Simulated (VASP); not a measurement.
# MnO2 (P-3m1) in VASP: notebook

Runs on MnO2. Level: PBE+U. Tasks: single point, relaxation of shape and atoms at fixed volume.

All numbers are computed with VASP 6.6.1; they aren't measurements. Logs are shortened: lines on timing, memory, paths and dates and some standing lists are left out, and cuts for length are marked.

## 1. The cell of the first run

Symmetry: P-3m1, No. 164, trigonal system. Conventional cell: a = 2.921 Å, b = 2.921 Å, c = 4.883 Å, α = 90.00°, β = 90.00°, γ = 120.00°. Mn (site symmetry -3m) has 6 O at 1.94 Å within 2.6 Å. Within 2.6 Å of O (site symmetry 3m) lie 3 Mn at 1.94 Å and 3 O at 2.54 Å.

## 2. Single point, PBE+U, collinear spin, ferromagnetic start (12.03 Å³/atom)

INCAR reads:

```
SYSTEM = MnO2
ALGO = Normal ; EDIFF = 1E-6
ENCUT = 520 ; GGA = PE
ISIF = 2 ; ISMEAR = 0
ISPIN = 2 ; LASPH = .TRUE.
LCHARG = .TRUE. ; LDAU = .TRUE.
LDAUJ = 0 0 ; LDAUL = 2 -1
LDAUPRINT = 1 ; LDAUTYPE = 2
LDAUU = 3.9 0 ; LELF = .TRUE.
LMAXMIX = 4 ; LORBIT = 11
LREAL = .FALSE. ; LVHAR = .TRUE.
LWAVE = .FALSE. ; MAGMOM = 3.15 -0.15 -0.15
NBANDS = 24 ; NELM = 150
PREC = Accurate ; SIGMA = 0.05
```

KPOINTS reads:

```
k-points
0
G
  10 10 6
  0 0 0
```

POSCAR reads:

```
MnO2
1.0
    2.9206562097      0.0000000000      0.0000000000
   -1.4603281048      2.5293624733      0.0000000000
    0.0000000000      0.0000000000      4.8834268908
Mn O
1 2
Direct
    0.0000000000      0.0000000000      0.0000000000
    0.3333333333      0.6666666667      0.1947937262
    0.6666666667      0.3333333333      0.8052062738
```

Potentials or basis: VASP PAW PBE potentials, release 64 (Mn_pv, O).

On the command line:

```bash
$ cat potpaw_PBE.64/Mn_pv/POTCAR potpaw_PBE.64/O/POTCAR > POTCAR
$ mpirun -np 1 vasp_std > vasp.out
```

OUTCAR:

```text
SYSTEM = MnO2
   EDIFF = 1E-6
   ENCUT = 520
   GGA = PE
   ISIF = 2
   ISMEAR = 0
   ISPIN = 2
   LASPH = .TRUE.
   LORBIT = 11
   LREAL = .FALSE.
   NELM = 150
   PREC = Accurate

 ion  position               nearest neighbor table
   1  0.000  0.000  0.000-   2 1.94   3 1.94   2 1.94   3 1.94   3 1.94   2 1.94
   2  0.333  0.667  0.195-   1 1.94   1 1.94   1 1.94
   3  0.667  0.333  0.805-   1 1.94   1 1.94   1 1.94

  LATTYP: Found a hexagonal cell.
 ALAT       =     2.9206562097
 C/A-ratio  =     1.6720307151

  Lattice vectors:

 A1 = (   2.9206562097,   0.0000000000,   0.0000000000)
 A2 = (  -1.4603281048,   2.5293624733,   0.0000000000)
 A3 = (   0.0000000000,   0.0000000000,   4.8834268908)

Analysis of symmetry for initial positions (statically):
=====================================================================
 Subroutine PRICEL returns:
 Original cell was already a primitive cell.

 Routine SETGRP: Setting up the symmetry group for a
 hexagonal supercell.

 Subroutine GETGRP returns: Found 12 space group operations
 (whereof 12 operations were pure point group operations)
 out of a pool of 24 trial point group operations.

The static configuration has the point symmetry D_3d.

Analysis of symmetry for dynamics (positions and initial velocities):
=====================================================================
 Subroutine PRICEL returns:
 Original cell was already a primitive cell.

 Routine SETGRP: Setting up the symmetry group for a
 hexagonal supercell.

 Subroutine GETGRP returns: Found 12 space group operations
 (whereof 12 operations were pure point group operations)
 out of a pool of 24 trial point group operations.

The dynamic configuration has the point symmetry D_3d.

Analysis of structural, dynamic, and magnetic symmetry:
=====================================================================
 Subroutine PRICEL returns:
 Original cell was already a primitive cell.

 Routine SETGRP: Setting up the symmetry group for a
 hexagonal supercell.

 Subroutine GETGRP returns: Found 12 space group operations
 (whereof 12 operations were pure point group operations)
 out of a pool of 24 trial point group operations.

The overall configuration has the point symmetry D_3d.

 Subroutine INISYM returns: Found 12 space group operations
 (whereof 12 operations are pure point group operations),
 and found     1 'primitive' translations

----------------------------------------------------------------------------------------

                                     Primitive cell

  volume of cell :      36.0758

  direct lattice vectors                    reciprocal lattice vectors
     2.920656210  0.000000000  0.000000000     0.342388809  0.197678271  0.000000000
    -1.460328105  2.529362473  0.000000000     0.000000000  0.395356542  0.000000000
     0.000000000  0.000000000  4.883426891     0.000000000  0.000000000  0.204774234

  length of vectors
     2.920656210  2.920656210  4.883426891     0.395356542  0.395356542  0.204774234

  position of ions in fractional coordinates (direct lattice)
     0.000000000  0.000000000  0.000000000
     0.333333333  0.666666667  0.194793726
     0.666666667  0.333333333  0.805206274

  ion indices of the primitive-cell ions
   primitive index   ion index
                 1           1
                 2           2
                 3           3

----------------------------------------------------------------------------------------

[... 72 lines left out ...]
   NSW    =      0    number of steps for IOM
   IBRION =     -1    ionic relax: 0-MD 1-quasi-New 2-CG
   NFREE  =      0    steps in history (QN), initial steepest desc. (CG)
   ISIF   =      2    stress and relaxation
   ISYM   =      2    0-nonsym 1-usesym 2-fastsym
   POTIM  = 0.5000    time-step for ionic-motion
   TEBEG  =    0.0;   TEEND  =   0.0 temperature during run
   PSTRESS=    0.0 pullay stress
   NELECT =      25.0000    total number of electrons
   NUPDOWN=      -1.0000    fix difference up-down
[... 37 lines left out ...]
  o =  0.3088  v =  0.0000  0.0000  0.0000  0.0000  0.0000 -0.5691  0.4043  0.0000  0.6079 -0.3784      0.0000  0.0000  0.0000  0.0000  0.0000  0.0000  0.0000  0.0000  0.0000  0.0000
  o =  0.5613  v =  0.3633  0.6284  0.0000 -0.4179 -0.5463  0.0000  0.0000  0.0000  0.0000  0.0000      0.0000  0.0000  0.0000  0.0000  0.0000  0.0000  0.0000  0.0000  0.0000  0.0000
  o =  0.5613  v = -0.5463  0.4179 -0.0000  0.6284 -0.3633  0.0000  0.0000  0.0000  0.0000  0.0000      0.0000  0.0000  0.0000  0.0000  0.0000  0.0000  0.0000  0.0000  0.0000  0.0000
  o =  0.9608  v = -0.0000 -0.0000 -1.0000 -0.0000 -0.0000  0.0000  0.0000  0.0000  0.0000  0.0000      0.0000  0.0000  0.0000  0.0000  0.0000  0.0000  0.0000  0.0000  0.0000  0.0000
  o =  0.9626  v =  0.4179 -0.5463 -0.0000  0.3633 -0.6284  0.0000  0.0000  0.0000  0.0000  0.0000      0.0000  0.0000  0.0000  0.0000  0.0000  0.0000  0.0000  0.0000  0.0000  0.0000
  o =  0.9626  v =  0.6284  0.3633 -0.0000  0.5463  0.4179  0.0000  0.0000  0.0000  0.0000  0.0000      0.0000  0.0000  0.0000  0.0000  0.0000  0.0000  0.0000  0.0000  0.0000  0.0000

 number of electron      25.0000010 magnetization       3.0000654

 Free energy of the ion-electron system (eV)
  ---------------------------------------------------
  ext. energy  EPLUGINS =         0.00000000
  ---------------------------------------------------
  free energy    TOTEN  =       -21.25040268 eV

  energy without entropy =      -21.25040268  energy(sigma->0) =      -21.25040268

 E-fermi :   1.8476     XC(G=0): -10.1532

 val. band max:        1.6198281748   @ k =   0.2000  -0.0000   0.0000
 cond. band min:       3.2895077342   @ k =   0.0000   0.3000   0.3333
 fundamental gap:      1.6696795594
 Fermi energy:         1.8476306217

 spin component 1

 k-point     1 :       0.0000    0.0000    0.0000
  band No.  band energies     occupation
      1     -48.4943      1.00000
      2     -48.4939      1.00000
      3     -48.4939      1.00000
      4     -16.8471      1.00000
      5     -14.6725      1.00000
      6      -4.4293      1.00000
[... 1289 lines left out ...]
     23      22.8860      0.00000
     24      25.0387      0.00000

 [... further k-points ...]

------------------------ aborting loop because EDIFF is reached ----------------------------------------

  FORCE on cell =-STRESS in cart. coord.  units (eV):
  Direction    XX          YY          ZZ          XY          YZ          ZX
  --------------------------------------------------------------------------------------
  -------------------------------------------------------------------------------------
  Total        0.1195919      0.1195919      0.2913399      0.0000000     -0.0000000     -0.0000000
  in kB        5.3112422      5.3112422     12.9388117      0.0000000     -0.0000000     -0.0000000
  external PRESSURE =       7.8537654 kB  Pullay stress =       0.0000000 kB

 VOLUME and BASIS-vectors are now :
 -----------------------------------------------------------------------------
  energy-cutoff  :      520.00
  volume of cell :       36.08
      direct lattice vectors                 reciprocal lattice vectors
     2.920656210  0.000000000  0.000000000     0.342388809  0.197678271  0.000000000
    -1.460328105  2.529362473  0.000000000     0.000000000  0.395356542  0.000000000
     0.000000000  0.000000000  4.883426891     0.000000000  0.000000000  0.204774234

 POSITION                                       TOTAL-FORCE (eV/Angst)
 -----------------------------------------------------------------------------------
      0.00000      0.00000      0.00000         0.000000      0.000000      0.000000
     -0.00000      1.68624      0.95126         0.000000     -0.000000      0.071687
      1.46033      0.84312      3.93217        -0.000000      0.000000     -0.071687
 -----------------------------------------------------------------------------------
    total drift:                                0.000000      0.000000     -0.000000

  FREE ENERGIE OF THE ION-ELECTRON SYSTEM (eV)
  ---------------------------------------------------
  free  energy   TOTEN  =       -21.2504026821 eV

  energy  without entropy=      -21.2504026821  energy(sigma->0) =      -21.25040268

 total charge

# of ion       s       p       d       tot
------------------------------------------
    1        0.342   6.434   4.820  11.596
    2        1.582   3.403   0.000   4.985
    3        1.582   3.403   0.000   4.985
--------------------------------------------------
tot          3.506  13.240   4.820  21.565

 magnetization (x)

# of ion       s       p       d       tot
------------------------------------------
    1        0.032   0.042   3.164   3.239
    2        0.002  -0.129   0.000  -0.127
    3        0.002  -0.129   0.000  -0.127
--------------------------------------------------
tot          0.036  -0.217   3.164   2.984
```

Run time: 49 s. Hardware: 1 thread of Intel Xeon 6975P-C (Granite Rapids), shared host; peak memory 0.22 GiB.

Results:

| Item | Value |
| --- | --- |
| Free energy | -21.2504 eV |
| Pressure | 0.8 GPa |
| Largest force | 0.072 eV/Å |
| Band gap on the k mesh | 1.67 eV (least direct gap 1.85 eV) |
| Net moment | 3.00 μB per cell |
| Site moments | Mn +3.24; O -0.13 μB |
| Valence electrons inside the program's atomic spheres | Mn 11.60; O 4.99 |

Forces in eV/Å, atoms in the order of the input:
```
Mn   0.000  0.000  0.000
O    0.000  0.000  0.072
O    0.000  0.000 -0.072
```

Eigenvalues of the final occupation matrices:
| site | spin | trace | eigenvalues |
| --- | --- | --- | --- |
| site 1 d | 1 | 4.01 | 0.56 0.56 0.96 0.96 0.96 |
| site 1 d | 2 | 0.84 | 0.07 0.07 0.07 0.31 0.31 |

Caveat: a cell with one magnetic atom can't hold antiferromagnetic order, which such compounds often take. A k mesh can miss the band edges.

## 3. Single point, PBE+U, collinear spin, ferromagnetic start (12.18 Å³/atom)

This run uses another cell than the first one, of 12.18 Å³/atom.

INCAR reads:

```
SYSTEM = MnO2
PREC     = Accurate       ! precision mode
ENCUT    = 520            ! plane-wave cutoff, eV
EDIFF    = 1E-7           ! SCF threshold, eV
ISMEAR   = 0              ! smearing method
SIGMA    = 0.05           ! smearing width, eV
LREAL    = .False.        ! projectors in reciprocal space
LASPH    = .True.         ! aspherical terms in the spheres
NELM     = 150            ! most SCF steps
ALGO     = Normal         ! electronic algorithm
ISIF     = 2              ! what is computed and relaxed
LWAVE    = .False.        ! write WAVECAR
LCHARG   = .True.         ! write CHGCAR
ISPIN    = 2              ! spin polarisation
MAGMOM   = 3.14 -0.15 -0.15 ! initial moments
LORBIT   = 11             ! projections on sites
LMAXMIX  = 4              ! l up to which the mixer works
LDAU     = .True.         ! DFT+U
LDAUTYPE = 2            
LDAUL    = 2 -1           ! shell
LDAUU    = 3.9 0          ! U, eV
LDAUJ    = 0 0          
LDAUPRINT= 1            
GGA      = PE             ! functional
LELF     = .True.         ! ELF
LVHAR    = .True.       
NBANDS   = 24             ! bands
```

KPOINTS reads:

```
Automatic mesh
0
Gamma
  10 10 6
  0 0 0
```

POSCAR reads:

```
MnO2
1.0
    2.9164910171      0.0000000000      0.0000000000
   -1.4582455086      2.5257553108      0.0000000000
    0.0000000000      0.0000000000      4.9606244773
Mn O
1 2
Direct
    0.0000000000      0.0000000000      0.0000000000
    0.3333333333      0.6666666667      0.1919846209
    0.6666666667      0.3333333333      0.8080153791
```

Potentials or basis: VASP PAW PBE potentials, release 64 (Mn_pv, O).

On the command line:

```bash
$ cat potpaw_PBE.64/Mn_pv/POTCAR potpaw_PBE.64/O/POTCAR > POTCAR
$ mpirun -np 1 vasp_std > vasp.out
```

Run time: 60 s. Hardware: 1 thread of Intel Xeon 6975P-C (Granite Rapids), shared host; peak memory 0.23 GiB.

Results (log left out):

| Property | Result |
| --- | --- |
| Free energy | -21.2527 eV |
| Pressure | 1.0 GPa |
| Largest force | 0.088 eV/Å |
| Band gap on the k mesh | 1.73 eV (least direct gap 1.91 eV) |
| Net moment | 3.00 μB per cell |
| Site moments | Mn +3.23; O -0.12 μB |
| Valence electrons inside the program's atomic spheres | Mn 11.60; O 4.99 |

Forces on the atoms (eV/Å):
```
Mn   0.000  0.000  0.000
O    0.000  0.000  0.088
O    0.000  0.000 -0.088
```

Stress tensor (GPa, compression positive):
```
0.97 0.00 0.00
0.00 0.97 0.00
0.00 0.00 1.20
```

Levels at points of the mesh, in eV from the valence-band top:
Spin up:
```
           k point  band 10  band 11  band 12  band 13  band 14  band 15  band 16  band 17  band 18  band 19
(0.00, 0.00, 0.00)    -3.51    -0.82    -0.51    -0.51    -0.36     3.10     3.10     7.28    10.71    13.98
(0.50, 0.00, 0.00)    -3.14    -2.58    -2.01    -1.44    -1.25     2.27     2.97    12.03    12.94    14.11
(0.00, 0.00, 0.50)    -3.52    -1.22    -0.52    -0.52    -0.46     3.12     3.12     9.30     9.34    13.14
(0.50, 0.00, 0.50)    -3.15    -2.53    -1.97    -1.58    -0.89     2.28     2.92    11.46    13.01    14.03
```
Spin down:
| k point | band 8 | band 9 | band 10 | band 11 | band 12 | band 13 | band 14 | band 15 |
| --- | --- | --- | --- | --- | --- | --- | --- | --- |
| (0.00, 0.00, 0.00) | -3.86 | -0.73 | -0.73 | -0.54 | 3.00 | 3.00 | 4.30 | 5.13 |
| (0.50, 0.00, 0.00) | -3.08 | -2.14 | -2.01 | -1.37 | 3.06 | 3.61 | 3.88 | 4.62 |
| (0.00, 0.00, 0.50) | -3.53 | -1.38 | -0.75 | -0.75 | 2.99 | 2.99 | 4.33 | 5.15 |
| (0.50, 0.00, 0.50) | -3.11 | -2.09 | -1.95 | -1.02 | 3.08 | 3.61 | 3.88 | 4.58 |

Eigenvalues of the final occupation matrices:
| site | spin | trace | eigenvalues |
| --- | --- | --- | --- |
| site 1 d | 1 | 4.01 | 0.56 0.56 0.96 0.96 0.96 |
| site 1 d | 2 | 0.85 | 0.07 0.08 0.08 0.31 0.31 |

Caveat: a cell with one magnetic atom can't hold antiferromagnetic order, which such compounds often take.

## 4. Relaxation of shape and atoms at fixed volume, PBE+U, collinear spin, ferromagnetic start (12.81 Å³/atom)

This run uses another cell than the first one, of 12.81 Å³/atom.

INCAR reads:

```
ALGO = Normal ; EDIFF = 1E-6
EDIFFG = -0.01 ; ENCUT = 600
GGA = PE ; IBRION = 2
ISIF = 4 ; ISMEAR = 0
ISPIN = 2 ; LASPH = True
LCHARG = False ; LDAU = True
LDAUJ = 0 0 ; LDAUL = 2 -1
LDAUPRINT = 1 ; LDAUTYPE = 2
LDAUU = 3.9 0 ; LMAXMIX = 4
LORBIT = 11 ; LREAL = False
LWAVE = False ; MAGMOM = 3.15 -0.15 -0.15
NELM = 150 ; NSW = 60
PREC = Accurate ; SIGMA = 0.05
```

KPOINTS reads:

```
k-points
0
Gamma
  10 10 6
```

POSCAR reads:

```
MnO2
1.0
    2.9022811563      0.0000000000      0.0000000000
   -1.4511405781      2.5134492103      0.0000000000
    0.0000000000      0.0000000000      5.2689570907
Mn O
1 2
Direct
    0.0000000000      0.0000000000      0.0000000000
    0.3333333333      0.6666666667      0.1797986397
    0.6666666667      0.3333333333      0.8202013603
```

On the command line:

```bash
$ cat potpaw_PBE.64/Mn_pv/POTCAR potpaw_PBE.64/O/POTCAR > POTCAR
$ mpirun -np 1 vasp_std > vasp.out
```

It took 2 min on 1 thread of AMD EPYC 9R45 (Zen 5), shared host; peak memory 0.21 GiB.

It converged, with:

| Item | Value |
| --- | --- |
| Free energy | -21.2628 eV |
| Energy gained by relaxing | 2.4 meV/atom |
| Ionic steps | 5 |
| Pressure after relaxing | -0.2 GPa |
| Band gap on the k mesh | 1.78 eV (least direct gap 1.96 eV) |
| Net moment | 3.00 μB per cell |
| Site moments | Mn +3.24; O -0.13 μB |
| Valence electrons inside the program's atomic spheres | Mn 11.59; O 4.98 |

Stress tensor (GPa, compression positive):
```
-0.23  0.00  0.00
 0.00 -0.23  0.00
 0.00  0.00 -0.15
```

The path:
```tsv
step	energy change (eV)	largest force (eV/Å)	pressure (GPa)	volume (Å³)
1	0.0000	0.2902	2.73	38.44
2	-0.0056	0.0591	1.08	38.44
3	-0.0060	0.0362	0.48	38.44
4	-0.0070	0.0181	0.12	38.44
5	-0.0073	0.0008	-0.20	38.44
```

Final structure:
```cif
data_structure
_symmetry_space_group_name_H-M 'P 1'
_symmetry_Int_Tables_number 1
_cell_length_a 2.9202
_cell_length_b 2.9202
_cell_length_c 5.2046
_cell_angle_alpha 90.000
_cell_angle_beta 90.000
_cell_angle_gamma 120.000
_cell_volume 38.44
loop_
_atom_site_label
_atom_site_type_symbol
_atom_site_fract_x
_atom_site_fract_y
_atom_site_fract_z
_atom_site_occupancy
Mn1 Mn 0.00000 0.00000 0.00000 1
O1 O 0.33333 0.66667 0.18378 1
O2 O 0.66667 0.33333 0.81622 1
```

Levels at points of the mesh, in eV from the valence-band top:
Spin up:
```csv
k point,band 10,band 11,band 12,band 13,band 14,band 15,band 16,band 17
"(0.00, 0.00, 0.00)",-3.47,-0.75,-0.46,-0.46,-0.42,3.11,3.11,7.19
"(0.50, 0.00, 0.00)",-3.10,-2.52,-1.94,-1.44,-1.14,2.29,2.97,11.98
"(0.00, 0.00, 0.50)",-3.47,-1.06,-0.48,-0.47,-0.47,3.12,3.12,9.07
"(0.50, 0.00, 0.50)",-3.10,-2.49,-1.91,-1.53,-0.90,2.29,2.94,11.50
```
Spin down:
| k point | band 7 | band 8 | band 9 | band 10 | band 11 | band 12 | band 13 | band 14 | band 15 | band 16 |
| --- | --- | --- | --- | --- | --- | --- | --- | --- | --- | --- |
| (0.00, 0.00, 0.00) | -3.78 | -3.78 | -0.69 | -0.69 | -0.60 | 3.05 | 3.05 | 4.34 | 5.15 | 5.15 |
| (0.50, 0.00, 0.00) | -3.53 | -3.01 | -2.07 | -1.95 | -1.27 | 3.10 | 3.66 | 3.92 | 4.64 | 5.19 |
| (0.00, 0.00, 0.50) | -3.77 | -3.55 | -1.23 | -0.70 | -0.70 | 3.04 | 3.04 | 4.36 | 5.16 | 5.16 |
| (0.50, 0.00, 0.50) | -3.65 | -3.03 | -2.04 | -1.91 | -1.04 | 3.12 | 3.66 | 3.93 | 4.62 | 5.17 |

Eigenvalues of the final occupation matrices:
| site | spin | trace | eigenvalues |
| --- | --- | --- | --- |
| site 1 d | 1 | 4.01 | 0.56 0.56 0.96 0.96 0.96 |
| site 1 d | 2 | 0.84 | 0.07 0.07 0.07 0.31 0.31 |

Caveat: a cell with one magnetic atom can't hold antiferromagnetic order, which such compounds often take. A k mesh can miss the band edges.

## 5. The runs side by side

```csv
task,cell,cutoff (eV),gap on the mesh (eV),pressure (GPa),moment (μB),largest force (eV/Å)
single point,"a = 2.921, b = 2.921, c = 4.883 Å, angles 90.0, 90.0, 120.0°, 3 atoms, atomic positions A",520,1.67,0.8,3.00,0.07
single point,"a = 2.916, b = 2.916, c = 4.961 Å, angles 90.0, 90.0, 120.0°, 3 atoms, atomic positions B",520,1.73,1.0,3.00,0.09
relaxation of shape and atoms at fixed volume,"relaxed from a = 2.902, b = 2.902, c = 5.269 Å, angles 90.0, 90.0, 120.0°, 3 atoms, atomic positions C",600,1.78,-0.2,3.00,-
```

Alike in all rows: level PBE+U; potentials or basis VASP PAW PBE potentials, release 64 (Mn_pv, O); spin collinear, ferromagnetic start; Mn d U = 3.9 eV; k mesh 10 × 10 × 6; smearing gaussian 0.05 eV.

Caveats: a cell with one magnetic atom can't hold antiferromagnetic order, which such compounds often take.

Absolute energies hang on the potentials; compare differences alone.
